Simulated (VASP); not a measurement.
# ZrCd (R-3m) in VASP: single point with PBE

Aim: the single point of ZrCd with PBE.

All numbers are computed with VASP 6.6.1; they aren't measurements. Logs are shortened: lines on timing, memory, paths and dates and some standing lists are left out, and cuts for length are marked.

**1. Starting point**

The structure is trigonal, space group R-3m (No. 166). The conventional cell has a = 3.088 Å, b = 3.088 Å, c = 16.046 Å, α = 90.00°, β = 90.00°, γ = 120.00°. Zr (site symmetry -3m) is surrounded by 6 Zr at 3.09 Å and 6 Cd at 3.21 Å. Cd (site symmetry -3m) is surrounded by 6 Cd at 3.09 Å and 6 Zr at 3.21 Å.

The cell was built by a generator and needn't be a form met in nature.

**2. Single point, PBE**

INCAR reads:

```
SYSTEM = ZrCd
  ALGO = Fast
  EDIFF = 1E-7
  ENCUT = 520
  GGA = PE
  ISIF = 2
  ISMEAR = 0
  LASPH = .True.
  LCHARG = .True.
  LELF = .True.
  LREAL = .False.
  LVHAR = .True.
  LWAVE = .False.
  NBANDS = 19
  NELM = 100
  PREC = Accurate
  SIGMA = 0.1
```

KPOINTS reads:

```
k-points
0
Gamma
  15 15 15
  0 0 0
```

POSCAR reads:

```
ZrCd
1.0
    1.5439482828      0.8913989567      5.3486126737
   -1.5439482828      0.8913989567      5.3486126737
    0.0000000000     -1.7827979134      5.3486126737
Zr Cd
1 1
Direct
    0.0000000000      0.0000000000      0.0000000000
    0.5000000000      0.5000000000      0.5000000000
```

Potentials or basis: VASP PAW PBE potentials, release 64 (Zr_sv, Cd).

On the command line:

```
> cat potpaw_PBE.64/Zr_sv/POTCAR potpaw_PBE.64/Cd/POTCAR > POTCAR
> mpirun -np 1 vasp_std > vasp.out
```

OUTCAR:

```text
SYSTEM = ZrCd
   EDIFF = 1E-7
   ENCUT = 520
   GGA = PE
   ISIF = 2
   ISMEAR = 0
   LASPH = .True.
   LREAL = .False.
   NELM = 100
   PREC = Accurate

 ion  position               nearest neighbor table
   1  0.000  0.000  0.000-   2 3.21   2 3.21   2 3.21   2 3.21   2 3.21   2 3.21
   2  0.500  0.500  0.500-   1 3.21   1 3.21   1 3.21   1 3.21   1 3.21   1 3.21

  LATTYP: Found a trigonal (rhomboedric) cell.
 ALAT       =     5.6379097131
 COS(alpha) =     0.8500110517

  Lattice vectors:

 A1 = (   1.5439482828,   0.8913989567,   5.3486126737)
 A2 = (  -1.5439482828,   0.8913989567,   5.3486126737)
 A3 = (   0.0000000000,  -1.7827979134,   5.3486126737)

Analysis of symmetry for initial positions (statically):
=====================================================================
 Subroutine PRICEL returns:
 Original cell was already a primitive cell.

 Routine SETGRP: Setting up the symmetry group for a
 trigonal (rhombohedral) supercell.

 Subroutine GETGRP returns: Found 12 space group operations
 (whereof 12 operations were pure point group operations)
 out of a pool of 12 trial point group operations.

The static configuration has the point symmetry D_3d.

Analysis of symmetry for dynamics (positions and initial velocities):
=====================================================================
 Subroutine PRICEL returns:
 Original cell was already a primitive cell.

 Routine SETGRP: Setting up the symmetry group for a
 trigonal (rhombohedral) supercell.

 Subroutine GETGRP returns: Found 12 space group operations
 (whereof 12 operations were pure point group operations)
 out of a pool of 12 trial point group operations.

The dynamic configuration has the point symmetry D_3d.

 Subroutine INISYM returns: Found 12 space group operations
 (whereof 12 operations are pure point group operations),
 and found     1 'primitive' translations

----------------------------------------------------------------------------------------

                                     Primitive cell

  volume of cell :      44.1669

  direct lattice vectors                    reciprocal lattice vectors
     1.543948283  0.891398957  5.348612674     0.323845044  0.186972023  0.062321457
    -1.543948283  0.891398957  5.348612674    -0.323845044  0.186972023  0.062321457
     0.000000000 -1.782797913  5.348612674     0.000000000 -0.373944047  0.062321457

  length of vectors
     5.637909713  5.637909713  5.637909713     0.379101720  0.379101720  0.379101720

  position of ions in fractional coordinates (direct lattice)
     0.000000000  0.000000000  0.000000000
     0.500000000  0.500000000  0.500000000

  ion indices of the primitive-cell ions
   primitive index   ion index
                 1           1
                 2           2

----------------------------------------------------------------------------------------

 KPOINTS: k-points

Automatic generation of k-mesh.
 Grid dimensions read from file:
 generate k-points for:   15   15   15

 Generating k-lattice:

  Cartesian coordinates                     Fractional coordinates (reciprocal lattice)
     0.021589670  0.012464802  0.004154764     0.066666667  0.000000000  0.000000000
    -0.021589670  0.012464802  0.004154764     0.000000000  0.066666667  0.000000000
     0.000000000 -0.024929603  0.004154764     0.000000000  0.000000000  0.066666667

  Length of vectors
     0.025273448  0.025273448  0.025273448

  Shift w.r.t. Gamma in fractional coordinates (k-lattice)
     0.000000000  0.000000000  0.000000000

 Subroutine IBZKPT returns following result:
 ===========================================

 Found    344 irreducible k-points:

 Following reciprocal coordinates:
            Coordinates               Weight
  0.000000  0.000000  0.000000      1.000000
  0.066667  0.000000 -0.000000      6.000000
  0.133333  0.000000  0.000000      6.000000
  0.200000  0.000000  0.000000      6.000000
  0.266667  0.000000  0.000000      6.000000
  0.333333  0.000000 -0.000000      6.000000
[... 16 lines left out ...]
  0.133333  0.133333  0.000000      6.000000
  0.200000  0.133333  0.000000     12.000000
 [... further k-points ...]
   k-points           NKPTS =    344   k-points in BZ     NKDIM =    344   number of bands    NBANDS=     19
   number of dos      NEDOS =    301   number of ions     NIONS =      2
   total plane-waves  NPLWV =  74088
   dimension x,y,z NGX =    42 NGY =   42 NGZ =   42
   dimension x,y,z NGXF=    84 NGYF=   84 NGZF=   84
   ions per type =               1   1
   NGX,Y,Z   is equivalent  to a cutoff of  12.38, 12.38, 12.38 a.u.
   NGXF,Y,Z  is equivalent  to a cutoff of  24.77, 24.77, 24.77 a.u.
 SYSTEM =  ZrCd
   PREC   = accura    normal or accurate (medium, high low for compatibility)
   ISTART =      0    job   : 0-new  1-cont  2-samecut
   ICHARG =      2    charge: 1-file 2-atom 10-const
   ISPIN  =      1    spin polarized calculation?
   LNONCOLLINEAR =      F non collinear calculations
   LSORBIT =      F    spin-orbit coupling
   LASPH  =      T    aspherical Exc in radial PAW
   ENCUT  =  520.0 eV  38.22 Ry    6.18 a.u.  10.48 10.48 10.48*2*pi/ulx,y,z
   NELM   =    100;   NELMIN=  2; NELMDL= -5     # of ELM steps
   EDIFF  = 0.1E-06   stopping-criterion for ELM
   LREAL  =      F    real-space projection
   EDIFFG = 0.1E-05   stopping-criterion for IOM
   NSW    =      0    number of steps for IOM
   IBRION =     -1    ionic relax: 0-MD 1-quasi-New 2-CG
   NFREE  =      0    steps in history (QN), initial steepest desc. (CG)
   ISIF   =      2    stress and relaxation
   ISYM   =      2    0-nonsym 1-usesym 2-fastsym
   POTIM  = 0.5000    time-step for ionic-motion
   TEBEG  =    0.0;   TEEND  =   0.0 temperature during run
   PSTRESS=    0.0 pullay stress
   NELECT =      24.0000    total number of electrons
   NUPDOWN=      -1.0000    fix difference up-down
   EMIN   =  10.00;   EMAX   =-10.00  energy-range for DOS
   EFERMI =   0.00;   METHOD = LEGACY
   ISMEAR =     0;   SIGMA  =   0.10  broadening in eV -4-tet -1-fermi 0-gaus
   EFERMI_NEDOS =   21; number of points for ismear=-14 and -15
   IALGO  =     68    algorithm
   IMIX   =      4    mixing-type and parameters
     AMIX     =   0.40;   BMIX     =  1.00
     AMIX_MAG =   1.60;   BMIX_MAG =  1.00
  volume/ion in A,a.u.               =      22.08       149.03
  Fermi-wavevector in a.u.,A,eV,Ry     =   1.335917  2.524517 24.281968  1.784674
  Thomas-Fermi vector in A             =   2.464584
   LORBIT       =      0    0 simple, 1 ext, 2 COOP (PROOUT), +10 PAW based schemes
   GGA     = PE    functional components
   LHFCALC =     F    Hartree Fock is set to
   AEXX    =    0.0000 exact exchange contribution
   IVDW    =     0    specifies the selected vdW correction
   LEPSILON=     F    determine dielectric tensor
   LRPA    =     F    only Hartree local field effects (RPA)
 non-spin polarized calculation
 RMM-DIIS sequential band-by-band and
 Gauss-broadening in eV      SIGMA  =   0.10
  energy-cutoff  :      520.00
  volume of cell :       44.17
 maximum number of plane-waves:      1207
 NGX is ok and might be reduce to    42
   NGX = 21   NGY = 21   NGZ = 21

 number of electron      23.9999997 magnetization

 Free energy of the ion-electron system (eV)
  ---------------------------------------------------
  ext. energy  EPLUGINS =         0.00000000
  ---------------------------------------------------
  free energy    TOTEN  =        -9.32002112 eV

  energy without entropy =       -9.31532276  energy(sigma->0) =       -9.31767194

 E-fermi :   5.9652     XC(G=0): -11.1424

 val. band max:        5.9572698324   @ k =  -0.4667  -0.4667   0.1333
 cond. band min:       5.9653465330   @ k =  -0.2000   0.4667   0.2000
 fundamental gap:      0.0080767007
 Fermi energy:         5.9652022665

 k-point     1 :       0.0000    0.0000    0.0000
  band No.  band energies     occupation
      1     -42.7712      2.00000
      2     -20.9244      2.00000
      3     -20.2196      2.00000
      4     -20.2196      2.00000
      5      -3.0919      2.00000
      6      -2.7373      2.00000
[... 11 lines left out ...]
     18      17.3164      0.00000
     19      18.1750      0.00000

 k-point     2 :       0.0667    0.0000   -0.0000
  band No.  band energies     occupation
      1     -42.7652      2.00000
      2     -20.9175      2.00000
      3     -20.2661      2.00000
      4     -20.2299      2.00000
      5      -3.0560      2.00000
      6      -2.7508      2.00000
[... 11 lines left out ...]
     18      17.6267      0.00000
     19      18.3301      0.00000

 k-point     3 :       0.1333    0.0000    0.0000
  band No.  band energies     occupation
      1     -42.7479      2.00000
      2     -20.8980      2.00000
      3     -20.3960      2.00000
      4     -20.2590      2.00000
      5      -2.9818      2.00000
      6      -2.7693      2.00000
[... 11 lines left out ...]
     18      16.9908      0.00000
     19      18.4975      0.00000

 k-point     4 :       0.2000    0.0000    0.0000
  band No.  band energies     occupation
      1     -42.7224      2.00000
      2     -20.8692      2.00000
      3     -20.5832      2.00000
      4     -20.3016      2.00000
      5      -2.9833      2.00000
      6      -2.7029      2.00000
[... 407 lines left out ...]
     18      17.8161      0.00000
     19      17.9825      0.00000

 k-point    23 :       0.1333    0.1333    0.0000
  band No.  band energies     occupation
      1     -42.7479      2.00000
      2     -20.8983      2.00000
      3     -20.3960      2.00000
      4     -20.2590      2.00000
      5      -2.9819      2.00000
      6      -2.7715      2.00000
[... 11 lines left out ...]
     18      17.2182      0.00000
     19      18.4749      0.00000

 k-point    24 :       0.2000    0.1333    0.0000
  band No.  band energies     occupation
      1     -42.7321      2.00000
      2     -20.8805      2.00000
      3     -20.5069      2.00000
      4     -20.2913      2.00000
      5      -2.9298      2.00000
      6      -2.7928      2.00000
[... 11 lines left out ...]
     18      16.3383      0.00000
     19      17.3176      0.00000

 [... further k-points ...]

------------------------ aborting loop because EDIFF is reached ----------------------------------------

  FORCE on cell =-STRESS in cart. coord.  units (eV):
  Direction    XX          YY          ZZ          XY          YZ          ZX
  --------------------------------------------------------------------------------------
  -------------------------------------------------------------------------------------
  Total        0.0573205      0.0573205      0.0604829      0.0000000      0.0000000      0.0000000
  in kB        2.0793284      2.0793284      2.1940454      0.0000000      0.0000000      0.0000000
  external PRESSURE =       2.1175674 kB  Pullay stress =       0.0000000 kB

 VOLUME and BASIS-vectors are now :
 -----------------------------------------------------------------------------
  energy-cutoff  :      520.00
  volume of cell :       44.17
      direct lattice vectors                 reciprocal lattice vectors
     1.543948283  0.891398957  5.348612674     0.323845044  0.186972023  0.062321457
    -1.543948283  0.891398957  5.348612674    -0.323845044  0.186972023  0.062321457
     0.000000000 -1.782797913  5.348612674     0.000000000 -0.373944047  0.062321457

 POSITION                                       TOTAL-FORCE (eV/Angst)
 -----------------------------------------------------------------------------------
      0.00000      0.00000      0.00000         0.000000     -0.000000      0.000000
      0.00000      0.00000      8.02292         0.000000      0.000000      0.000000
 -----------------------------------------------------------------------------------
    total drift:                                0.000000     -0.000000      0.000000

  FREE ENERGIE OF THE ION-ELECTRON SYSTEM (eV)
  ---------------------------------------------------
  free  energy   TOTEN  =        -9.3200211249 eV

  energy  without entropy=       -9.3153227580  energy(sigma->0) =       -9.31767194
```

Wall time 19 min (1 thread of Intel Xeon Platinum 8259CL at 2.50GHz (Skylake/Cascade Lake), shared host); peak memory 0.49 GiB.

What came out:

* Free energy: -9.3200 eV
* Pressure: 0.2 GPa
* Band gap on the k mesh: none (metal or under the smearing width)
